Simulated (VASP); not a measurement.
A run of VASP 6.6.1:

File INCAR:

```
SYSTEM = In
ALGO     = Normal         ! electronic algorithm
EDIFF    = 1E-6           ! SCF threshold, eV
EDIFFG   = -0.005         ! ionic threshold
ENCUT    = 600            ! plane-wave cutoff, eV
GGA      = PE             ! functional
IBRION   = 2              ! ionic algorithm
ISIF     = 3              ! what is computed and relaxed
ISMEAR   = -1             ! smearing method
LASPH    = .TRUE.         ! aspherical terms in the spheres
LCHARG   = .FALSE.        ! write CHGCAR
LREAL    = .FALSE.        ! projectors in reciprocal space
LWAVE    = .FALSE.        ! write WAVECAR
NELM     = 100            ! most SCF steps
NSW      = 60             ! ionic steps
PREC     = Accurate       ! precision mode
PSTRESS  = 660.0        
SIGMA    = 0.05           ! smearing width, eV
```

The input KPOINTS:

```
k-points
0
G
  16 16 15
  0 0 0
```

File POSCAR:

```
In
1.0
    2.7485421621      0.0000000000      0.0000000000
   -1.3742710811      2.3803073358      0.0000000000
    0.0000000000      0.0000000000      2.5836296324
In
1
Direct
    0.0000000000      0.0000000000      0.0000000000
```

Potentials or basis: VASP PAW PBE potentials, release 64 (In_d).

The run is started by

```console
$ cat potpaw_PBE.64/In_d/POTCAR > POTCAR
$ mpirun -np 1 vasp_std > vasp.out
```

Hardware: 1 thread of Intel(R) Xeon(R) 6975P-C (Granite Rapids), on a shared host.

Question: Estimate the wall time of this run.

Answer: Wall time 71 s on 1 thread of Intel(R) Xeon(R) 6975P-C (Granite Rapids), with other jobs on the host, peak memory 0.2 GiB. Counts: scf iterations 63, k points 240, ion steps 12.
